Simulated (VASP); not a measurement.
# Ga20As20HF in VASP: further runs

The runs below take Ga20As20HF through single point, with PBE+D3(BJ), optB86b-vdW, rev-vdW-DF2.

Program: VASP 6.6.1. These are calculated values, not measurements. Logs are shortened: lines on timing, memory, paths and dates and some standing lists are left out, and cuts for length are marked.

### 1 The structure

The cell holds a slab with vacuum, 42 atoms: a = 7.995 Å, b = 11.306 Å, c = 23.495 Å, α = 90.00°, β = 90.00°, γ = 90.00°.

The cell was built by a generator and needn't be a form met in nature.

### 2 Single point, PBE+D3(BJ)

Input file INCAR:

```
PREC = Accurate
ENCUT = 400
EDIFF = 1E-6
ISMEAR = 0
SIGMA = 0.03
LREAL = Auto
LASPH = True
NELM = 60
ALGO = Fast
ISIF = 2
LWAVE = False
LCHARG = False
GGA = PE
IVDW = 12
NBANDS = 211
ISYM = 0
```

Input file KPOINTS:

```
Automatic mesh
0
Gamma
  3 2 1
```

Input file POSCAR:

```
Ga20As20HF
1.0
    7.9945492681      0.0000000000      0.0000000000
    0.0000000000     11.3060000000      0.0000000000
    0.0000000000      0.0000000000     23.4945492681
Ga As F H
20 20 1 1
Direct
    0.0000000000      0.0000000000      0.1064000000
    0.7497000000      0.2233000000      0.1989000000
    0.2506000000      0.2221000000      0.1994000000
    0.5000000000      0.0000000000      0.1064000000
    0.5000000000      0.9713000000      0.2748000000
    0.2535000000      0.2189000000      0.3726000000
    0.7458000000      0.2151000000      0.3705000000
    0.0002000000      0.9712000000      0.2746000000
    0.0003000000      0.0072000000      0.4304000000
    0.5004000000      0.0082000000      0.4321000000
    0.0000000000      0.5000000000      0.1064000000
    0.7501000000      0.7229000000      0.1992000000
    0.2499000000      0.7229000000      0.1986000000
    0.5000000000      0.5000000000      0.1064000000
    0.5013000000      0.4699000000      0.2754000000
    0.2507000000      0.7249000000      0.3659000000
    0.7495000000      0.7144000000      0.3723000000
    0.9989000000      0.4708000000      0.2749000000
    0.9772000000      0.4980000000      0.4319000000
    0.5260000000      0.4713000000      0.4483000000
    0.0006000000      0.3488000000      0.1871000000
    0.4997000000      0.3493000000      0.1872000000
    0.7500000000      0.1250000000      0.1064000000
    0.2500000000      0.1250000000      0.1064000000
    0.5015000000      0.3466000000      0.3624000000
    0.9973000000      0.3415000000      0.3614000000
    0.2499000000      0.0974000000      0.2839000000
    0.7501000000      0.0961000000      0.2822000000
    0.7514000000      0.1115000000      0.4637000000
    0.2492000000      0.1107000000      0.4645000000
    0.0001000000      0.8489000000      0.1869000000
    0.4999000000      0.8489000000      0.1870000000
    0.7500000000      0.6250000000      0.1064000000
    0.2500000000      0.6250000000      0.1064000000
    0.5038000000      0.8460000000      0.3626000000
    0.9965000000      0.8447000000      0.3617000000
    0.2505000000      0.5955000000      0.2818000000
    0.7497000000      0.5967000000      0.2834000000
    0.7496000000      0.6150000000      0.4667000000
    0.2535000000      0.5856000000      0.4470000000
    0.5067000000      0.3686000000      0.5068000000
    0.2333000000      0.6657000000      0.4987000000
```

Potentials or basis: VASP PAW PBE potentials, release 64 (Ga_d, As, F, H).

Run with:

```
> cat potpaw_PBE.64/Ga_d/POTCAR potpaw_PBE.64/As/POTCAR potpaw_PBE.64/F/POTCAR potpaw_PBE.64/H/POTCAR > POTCAR
> mpirun -np 8 vasp_std > vasp.out
```

OUTCAR:

```text
PREC = Accurate
   ENCUT = 400
   EDIFF = 1E-6
   ISMEAR = 0
   LREAL = Auto
   LASPH = True
   NELM = 60
   ISIF = 2
   GGA = PE
   IVDW = 12
   ISYM = 0
 IVDW          = 12

 ion  position               nearest neighbor table
   1  0.000  0.000  0.106-  23 2.45  24 2.45  31 2.55
   2  0.750  0.223  0.199-  28 2.43  23 2.44  22 2.47  21 2.47
   3  0.251  0.222  0.199-  27 2.43  24 2.45  22 2.47  21 2.48
   4  0.500  0.000  0.106-  23 2.45  24 2.45  32 2.55
   5  0.500  0.971  0.275-  28 2.45  27 2.46  32 2.48  35 2.50
   6  0.254  0.219  0.373-  25 2.46  30 2.48  26 2.49  27 2.50
   7  0.746  0.215  0.370-  25 2.46  28 2.47  26 2.48  29 2.48
   8  0.000  0.971  0.275-  28 2.45  27 2.46  31 2.48  36 2.50
   9  0.000  0.007  0.430-  29 2.44  30 2.44  36 2.45
  10  0.500  0.008  0.432-  29 2.44  30 2.44  35 2.46
  11  0.000  0.500  0.106-  33 2.45  34 2.45  21 2.55
  12  0.750  0.723  0.199-  38 2.44  33 2.45  31 2.47  32 2.47
  13  0.250  0.723  0.199-  37 2.43  34 2.43  31 2.47  32 2.47
  14  0.500  0.500  0.106-  33 2.45  34 2.45  22 2.55
  15  0.501  0.470  0.275-  38 2.46  37 2.46  25 2.47  22 2.48
  16  0.251  0.725  0.366-  36 2.44  35 2.44  37 2.46  40 2.47
  17  0.749  0.714  0.372-  35 2.47  36 2.48  38 2.48  39 2.49
  18  0.999  0.471  0.275-  38 2.46  37 2.46  21 2.48  26 2.50
  19  0.977  0.498  0.432-  39 2.39  26 2.43  40 2.45
  20  0.526  0.471  0.448-  41 1.81  39 2.45  25 2.47  40 2.53
  21  0.001  0.349  0.187-   2 2.47   3 2.48  18 2.48  11 2.55
  22  0.500  0.349  0.187-   2 2.47   3 2.47  15 2.48  14 2.55
  23  0.750  0.125  0.106-   2 2.44   1 2.45   4 2.45
  24  0.250  0.125  0.106-   3 2.45   1 2.45   4 2.45
  25  0.502  0.347  0.362-   7 2.46   6 2.46  20 2.47  15 2.47
  26  0.997  0.342  0.361-  19 2.43   7 2.48   6 2.49  18 2.50
  27  0.250  0.097  0.284-   3 2.43   8 2.46   5 2.46   6 2.50
  28  0.750  0.096  0.282-   2 2.43   5 2.45   8 2.45   7 2.47
  29  0.751  0.111  0.464-  10 2.44   9 2.44   7 2.48
  30  0.249  0.111  0.465-  10 2.44   9 2.44   6 2.48
  31  0.000  0.849  0.187-  13 2.47  12 2.47   8 2.48   1 2.55
  32  0.500  0.849  0.187-  13 2.47  12 2.47   5 2.48   4 2.55
  33  0.750  0.625  0.106-  12 2.45  11 2.45  14 2.45
  34  0.250  0.625  0.106-  13 2.43  11 2.45  14 2.45
  35  0.504  0.846  0.363-  16 2.44  10 2.46  17 2.47   5 2.50
  36  0.996  0.845  0.362-  16 2.44   9 2.45  17 2.48   8 2.50
  37  0.251  0.596  0.282-  13 2.43  16 2.46  15 2.46  18 2.46
  38  0.750  0.597  0.283-  12 2.44  15 2.46  18 2.46  17 2.48
  39  0.750  0.615  0.467-  19 2.39  20 2.45  17 2.49
  40  0.254  0.586  0.447-  42 1.52  19 2.45  16 2.47  20 2.53
  41  0.507  0.369  0.507-  20 1.81
  42  0.233  0.666  0.499-  40 1.52

IMPORTANT INFORMATION: All symmetrisations will be switched off!
NOSYMM: (Re-)initialisation of all symmetry stuff for point group C_1.

----------------------------------------------------------------------------------------

                                     Primitive cell

  volume of cell :    2123.5871

  direct lattice vectors                    reciprocal lattice vectors
     7.994549268  0.000000000  0.000000000     0.125085226  0.000000000  0.000000000
     0.000000000 11.306000000  0.000000000     0.000000000  0.088448611  0.000000000
     0.000000000  0.000000000 23.494549268     0.000000000  0.000000000  0.042563064

  length of vectors
     7.994549268 11.306000000 23.494549268     0.125085226  0.088448611  0.042563064

  position of ions in fractional coordinates (direct lattice)
     0.000000000  0.000000000  0.106400000
     0.749700000  0.223300000  0.198900000
     0.250600000  0.222100000  0.199400000
     0.500000000  0.000000000  0.106400000
     0.500000000  0.971300000  0.274800000
     0.253500000  0.218900000  0.372600000
[... 34 lines left out ...]
     0.506700000  0.368600000  0.506800000
     0.233300000  0.665700000  0.498700000

  ion indices of the primitive-cell ions
   primitive index   ion index
                 1           1
                 2           2
                 3           3
                 4           4
                 5           5
                 6           6
[... 34 lines left out ...]
                41          41
                42          42

----------------------------------------------------------------------------------------

 KPOINTS: Automatic mesh

Automatic generation of k-mesh.
 Grid dimensions read from file:
 generate k-points for:    3    2    1

 Generating k-lattice:

  Cartesian coordinates                     Fractional coordinates (reciprocal lattice)
     0.041695075  0.000000000  0.000000000     0.333333333  0.000000000  0.000000000
     0.000000000  0.044224306  0.000000000     0.000000000  0.500000000  0.000000000
     0.000000000  0.000000000  0.042563064     0.000000000  0.000000000  1.000000000

  Length of vectors
     0.041695075  0.044224306  0.042563064

  Shift w.r.t. Gamma in fractional coordinates (k-lattice)
     0.000000000  0.000000000  0.000000000

 Subroutine IBZKPT returns following result:
 ===========================================

 Found      4 irreducible k-points:

 Following reciprocal coordinates:
            Coordinates               Weight
  0.000000  0.000000  0.000000      1.000000
  0.333333  0.000000  0.000000      2.000000
  0.000000  0.500000  0.000000      1.000000
  0.333333  0.500000  0.000000      2.000000
   k-points           NKPTS =      4   k-points in BZ     NKDIM =      4   number of bands    NBANDS=    216
   number of dos      NEDOS =    301   number of ions     NIONS =     42
   total plane-waves  NPLWV = 691200
   dimension x,y,z NGX =    54 NGY =   80 NGZ =  160
   dimension x,y,z NGXF=   108 NGYF=  160 NGZF=  320
   ions per type =              20  20   1   1
   NGX,Y,Z   is equivalent  to a cutoff of  11.23, 11.76, 11.32 a.u.
   NGXF,Y,Z  is equivalent  to a cutoff of  22.46, 23.53, 22.64 a.u.
 SYSTEM =  unknown system
   PREC   = accura    normal or accurate (medium, high low for compatibility)
   ISTART =      0    job   : 0-new  1-cont  2-samecut
   ICHARG =      2    charge: 1-file 2-atom 10-const
   ISPIN  =      1    spin polarized calculation?
   LNONCOLLINEAR =      F non collinear calculations
   LSORBIT =      F    spin-orbit coupling
   LASPH  =      T    aspherical Exc in radial PAW
   ENCUT  =  400.0 eV  29.40 Ry    5.42 a.u.  13.04 18.44 38.31*2*pi/ulx,y,z
   NELM   =     60;   NELMIN=  2; NELMDL= -5     # of ELM steps
   EDIFF  = 0.1E-05   stopping-criterion for ELM
   LREAL  =      T    real-space projection
   EDIFFG = 0.1E-04   stopping-criterion for IOM
   NSW    =      0    number of steps for IOM
   IBRION =     -1    ionic relax: 0-MD 1-quasi-New 2-CG
   NFREE  =      0    steps in history (QN), initial steepest desc. (CG)
   ISIF   =      2    stress and relaxation
   ISYM   =      0    0-nonsym 1-usesym 2-fastsym
   POTIM  = 0.5000    time-step for ionic-motion
   TEBEG  =    0.0;   TEEND  =   0.0 temperature during run
   PSTRESS=    0.0 pullay stress
   NELECT =     368.0000    total number of electrons
   NUPDOWN=      -1.0000    fix difference up-down
   EMIN   =  10.00;   EMAX   =-10.00  energy-range for DOS
   EFERMI =   0.00;   METHOD = LEGACY
   ISMEAR =     0;   SIGMA  =   0.03  broadening in eV -4-tet -1-fermi 0-gaus
   EFERMI_NEDOS =   21; number of points for ismear=-14 and -15
   IALGO  =     68    algorithm
   IMIX   =      4    mixing-type and parameters
     AMIX     =   0.40;   BMIX     =  1.00
     AMIX_MAG =   1.60;   BMIX_MAG =  1.00
  volume/ion in A,a.u.               =      50.56       341.21
  Fermi-wavevector in a.u.,A,eV,Ry     =   0.912713  1.724777 11.334257  0.833044
  Thomas-Fermi vector in A             =   2.037140
   LORBIT       =      0    0 simple, 1 ext, 2 COOP (PROOUT), +10 PAW based schemes
   GGA     = PE    functional components
   LHFCALC =     F    Hartree Fock is set to
   AEXX    =    0.0000 exact exchange contribution
   IVDW    =    12    specifies the selected vdW correction
   LEPSILON=     F    determine dielectric tensor
   LRPA    =     F    only Hartree local field effects (RPA)
 non-spin polarized calculation
 RMM-DIIS sequential band-by-band and
 Gauss-broadening in eV      SIGMA  =   0.03
  energy-cutoff  :      400.00
  volume of cell :     2123.59
 maximum number of plane-waves:     38616
 NGX is ok and might be reduce to    54
   NGX = 27   NGY = 37   NGZ = 77

 number of electron     367.9999948 magnetization

 Free energy of the ion-electron system (eV)
  ---------------------------------------------------
  ext. energy  EPLUGINS =         0.00000000
  ---------------------------------------------------
  free energy    TOTEN  =      -165.32496162 eV

  energy without entropy =     -165.32496162  energy(sigma->0) =     -165.32496162

 E-fermi :  -0.9443     XC(G=0):  -4.7974

 val. band max:       -1.0758664711   @ k =   0.0000   0.0000   0.0000
 cond. band min:      -0.7956576294   @ k =   0.0000   0.0000   0.0000
 fundamental gap:      0.2802088417
 Fermi energy:        -0.9443229952

 k-point     1 :       0.0000    0.0000    0.0000
  band No.  band energies     occupation
      1     -23.5665      2.00000
      2     -16.3113      2.00000
      3     -16.2361      2.00000
      4     -16.2165      2.00000
      5     -16.1798      2.00000
      6     -16.1473      2.00000
[... 188 lines left out ...]
    195       0.8810      0.00000
    196       0.9950      0.00000

 k-point     2 :       0.3333    0.0000    0.0000
  band No.  band energies     occupation
      1     -23.5666      2.00000
      2     -16.3110      2.00000
      3     -16.2359      2.00000
      4     -16.2164      2.00000
      5     -16.1796      2.00000
      6     -16.1471      2.00000
[... 188 lines left out ...]
    195       1.2997      0.00000
    196       1.3465      0.00000

 k-point     3 :       0.0000    0.5000    0.0000
  band No.  band energies     occupation
      1     -23.5663      2.00000
      2     -16.3113      2.00000
      3     -16.2361      2.00000
      4     -16.2164      2.00000
      5     -16.1798      2.00000
      6     -16.1473      2.00000
[... 188 lines left out ...]
    195       0.9104      0.00000
    196       0.9670      0.00000

 k-point     4 :       0.3333    0.5000    0.0000
  band No.  band energies     occupation
      1     -23.5668      2.00000
      2     -16.3110      2.00000
      3     -16.2359      2.00000
      4     -16.2164      2.00000
      5     -16.1796      2.00000
      6     -16.1471      2.00000
[... 188 lines left out ...]
    195       1.3097      0.00000
    196       1.3359      0.00000
 [bands above 196 left out]

------------------------ aborting loop because EDIFF is reached ----------------------------------------

 Edisp (eV)   -9.94937

 E8    (eV) :    -4.5531

  FORCE on cell =-STRESS in cart. coord.  units (eV):
  Direction    XX          YY          ZZ          XY          YZ          ZX
  --------------------------------------------------------------------------------------
  -------------------------------------------------------------------------------------
  Total      -3.32420    -8.30304    -1.31038     0.16690     0.01032    -0.05888
  in kB      -2.50800    -6.26437    -0.98864     0.12592     0.00779    -0.04442
  external pressure =       -3.25 kB  Pullay stress =        0.00 kB

 VOLUME and BASIS-vectors are now :
 -----------------------------------------------------------------------------
  energy-cutoff  :      400.00
  volume of cell :     2123.59
      direct lattice vectors                 reciprocal lattice vectors
     7.994549268  0.000000000  0.000000000     0.125085226  0.000000000  0.000000000
     0.000000000 11.306000000  0.000000000     0.000000000  0.088448611  0.000000000
     0.000000000  0.000000000 23.494549268     0.000000000  0.000000000  0.042563064

 POSITION                                       TOTAL-FORCE (eV/Angst)
 -----------------------------------------------------------------------------------
      0.00000      0.00000      2.49982        -0.004856      0.379044      1.271381
      5.99351      2.52463      4.67307         0.001141      0.012307     -0.002203
      2.00343      2.51106      4.68481        -0.000286      0.005439     -0.005965
      3.99727      0.00000      2.49982         0.003893      0.385939      1.266222
      3.99727     10.98152      6.45630        -0.001607     -0.006369     -0.008203
      2.02662      2.47488      8.75407         0.008134      0.005131     -0.000793
[... 34 lines left out ...]
      4.05084      4.16739     11.90704        -0.015488     -0.079297      0.106712
      1.86513      7.52640     11.71673        -0.013626      0.051444      0.068913
 -----------------------------------------------------------------------------------
    total drift:                                0.000595     -0.000838     -0.027374

  FREE ENERGIE OF THE ION-ELECTRON SYSTEM (eV)
  ---------------------------------------------------
  free  energy   TOTEN  =      -175.2743268828 eV

  energy  without entropy=     -175.2743268828  energy(sigma->0) =     -175.27432688
```

Wall time 8.3 min (8 MPI ranks of Intel Xeon Platinum 8559C (Emerald Rapids), shared host); peak memory 0.54 GiB.

What came out:

```yaml
Free_energy: -175.2743 eV
Largest_force: 1.438 eV/Å
Band_gap_on_the_k_mesh: 0.28 eV, direct
Dispersion_energy_per_atom: -0.237 eV
```

Forces in eV/Å, atoms in the order of the input:
```
Ga  -0.005  0.379  1.271
Ga   0.001  0.012 -0.002
Ga   0.000  0.005 -0.006
Ga   0.004  0.386  1.266
Ga  -0.002 -0.006 -0.008
Ga   0.008  0.005 -0.001
Ga  -0.017  0.000 -0.011
Ga   0.002 -0.006  0.002
Ga   0.004 -0.006  0.014
Ga  -0.005 -0.001 -0.012
Ga   0.011  0.380  1.280
Ga   0.001 -0.008  0.024
Ga  -0.001  0.000  0.007
Ga  -0.010  0.373  1.295
Ga  -0.001  0.000  0.025
Ga  -0.003  0.008  0.000
Ga   0.002  0.003  0.005
Ga   0.001  0.006 -0.007
Ga  -0.005 -0.014  0.008
Ga  -0.004  0.064 -0.095
As  -0.006 -0.010  0.000
As   0.003 -0.010 -0.022
As   0.001 -0.389 -1.317
As   0.001 -0.367 -1.266
As  -0.012  0.009 -0.020
As   0.020  0.000  0.009
As  -0.003 -0.002  0.010
As   0.001  0.007  0.015
As   0.014  0.010  0.034
As  -0.015  0.006  0.027
As  -0.002  0.002 -0.016
As  -0.002  0.000  0.003
As   0.001 -0.370 -1.264
As   0.000 -0.396 -1.382
As   0.011  0.007  0.006
As  -0.004 -0.004 -0.007
As   0.004 -0.011  0.009
As  -0.005  0.002 -0.023
As  -0.004  0.035  0.031
As   0.044 -0.073 -0.059
F   -0.015 -0.079  0.107
H   -0.014  0.051  0.069
```

Caveat: the cutoff is under 1.25 times the usual one of these potentials, so pressure, stress and relaxed cells hold a basis-set (Pulay) error. PBE gaps usually lie below the measured ones, often by a third to a half.

(Part 1 of 2 ends here.)
